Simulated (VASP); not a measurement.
A convergence study with VASP on Li (space group Im-3m): a few settings are varied, all else stays as given below, so the limit is that of these other settings.

```
CELL_PARAMETERS angstrom
     -1.75023     1.75023     1.75023
      1.75023    -1.75023     1.75023
      1.75023     1.75023    -1.75023
ATOMIC_POSITIONS crystal
  Li 0.00000 0.00000 0.00000
```

Method: PBEsol GGA, VASP's PBE PAW potentials (set 64) (plane waves; VASP). The last row used: 400 eV cut-off, 20×20×20 Γ-centred mesh, tetrahedra with Blöchl corrections, potentials Li_sv.

```tsv
setting	E (eV/atom)	pressure (GPa)	irreducible k-points
6×6×6 mesh	-1.9955	-3.97	16
7×7×7 mesh	-1.9771	-3.93	20
8×8×8 mesh	-1.9781	-3.90	29
10×10×10 mesh	-1.9758	-3.87	47
13×13×13 mesh	-1.9742	-3.90	84
16×16×16 mesh	(withheld)	(withheld)	145
20×20×20 mesh	(withheld)	-3.87	256
```

Fill in the missing entries.

- 20×20×20 mesh, E (eV/atom): -1.9751
- 16×16×16 mesh, E (eV/atom): -1.9747
- 16×16×16 mesh, pressure (GPa): -3.89

Left out are rungs that failed or repeat a setting and relaxations that didn't move; long series are thinned to 24 rows.

The structure is a typed Li crystal (space group no. 229). The cell was not relaxed at this level. The 400 eV cut-off is low for Li_sv, so the pressures hold a large negative Pulay stress: they show convergence with the mesh, not the true pressure of this cell.
